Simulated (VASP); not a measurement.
Computed with PBE GGA, VASP's PBE PAW potentials (set 64) (plane waves; VASP).

A VASP calculation is set up with these files.

### KPOINTS
```
Automatic mesh
0
Gamma
  5 4 1
0 0 0
```

File POSCAR:
```
NaCl(110) slab
1
    4.0194994070     0.0000000000     0.0000000000
    0.0000000000     5.6844309258     0.0000000000
    0.0000000000     0.0000000000    27.1766665847
Na Cl
6 6
Direct
  0.0000000000   0.0000000000   0.3215702823
  0.5000000000   0.5000000000   0.3843363906
  0.0000000000   0.0000000000   0.4645453801
  0.5000000000   0.5000000000   0.5354546199
  0.0000000000   0.0000000000   0.6156636094
  0.5000000000   0.5000000000   0.6784297177
  0.5000000000   0.0000000000   0.3885920656
  0.0000000000   0.5000000000   0.3141468338
  0.5000000000   0.0000000000   0.5378085502
  0.0000000000   0.5000000000   0.4621914498
  0.5000000000   0.0000000000   0.6858531662
  0.0000000000   0.5000000000   0.6114079344
```

**INCAR**
```
SYSTEM = NaCl(110) slab
PREC = Normal
ENCUT = 400
EDIFF = 1E-6
NELM = 100
ALGO = Normal
LREAL = .FALSE.
LASPH = .TRUE.
ISMEAR = 0
SIGMA = 0.05
GGA = PE
LWAVE = .FALSE.
LCHARG = .FALSE.
NELMIN = 4
LDIPOL = .TRUE.
IDIPOL = 3
DIPOL = 0.5 0.5 0.5
LVHAR = .TRUE.
LORBIT = 11
```

POTCAR, in this order: Na_pv Cl (PBE.64 set). Program: vasp_std. Read from the step before: WAVECAR.

Question: What does the run give for the energy per atom (σ→0), band gap (on the k-mesh)?

Answer: 
```json
{
  "energy per atom (σ→0)": "-3.313 eV/atom",
  "band gap (on the k-mesh)": "4.29 eV"
}
```

### OSZICAR
```
       N       E                     dE             d eps       ncg     rms          rms(c)
DAV:   1    -0.397533355110E+02   -0.39753E+02   -0.12338E-05   748   0.101E-02    0.421E-03
DAV:   2    -0.397533353116E+02    0.19932E-06   -0.94790E-07   692   0.480E-03    0.151E-03
DAV:   3    -0.397533352452E+02    0.66487E-07   -0.36051E-07   654   0.260E-03    0.818E-04
DAV:   4    -0.397533352478E+02   -0.25984E-08   -0.14672E-07   656   0.206E-03
   1 F= -.39753335E+02 E0= -.39753335E+02  d E =-.569942E-19
```

The cell is a thin slab with vacuum, built from NaCl (rock salt): (110) face.
